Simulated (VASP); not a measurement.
Here is a VASP 6.6.1 calculation.

Contents of INCAR:

```
SYSTEM = LuSb
PREC = Accurate ; ENCUT = 600
EDIFF = 1E-6 ; ISMEAR = 1
SIGMA = 0.05 ; LREAL = .False.
LASPH = .True. ; NELM = 120
ALGO = Normal ; ISIF = 2
LWAVE = .False. ; LCHARG = .False.
GGA = CA ; NBANDS = 22
GGA_COMPAT = .False.
```

The input KPOINTS:

```
regular mesh
0
Gamma
  12 12 12
  0 0 0
```

Contents of POSCAR:

```
LuSb
1.0
    0.0000000000      2.9647237793      2.9647237793
    2.9647237793      0.0000000000      2.9647237793
    2.9647237793      2.9647237793      0.0000000000
Lu Sb
1 1
Direct
    0.0000000000      0.0000000000      0.0000000000
    0.5000000000      0.5000000000      0.5000000000
```

Potentials or basis: VASP PAW PBE potentials, release 64 (Lu, Sb).

Launch:

```bash
$ cat potpaw_PBE.64/Lu/POTCAR potpaw_PBE.64/Sb/POTCAR > POTCAR
$ mpirun -np 1 vasp_std > vasp.out
```

(1) What does it give for the pressure?

(2) Estimate the band gap on the k mesh.

Answers

(1) 0.5 GPa.

(2) zero (bands 15 and 16 overlap by 1.74 eV).

Caveat: the PAW data sets were made with another functional, which shifts forces and pressure a little; spin-orbit coupling is left out, which moves the levels of the heavy elements.

Time and hardware: the LDA single point behind this (2 atoms in its input) took 49 s on one MPI rank of Intel Xeon 6975P-C (Granite Rapids). The host was shared, so the time is rough.
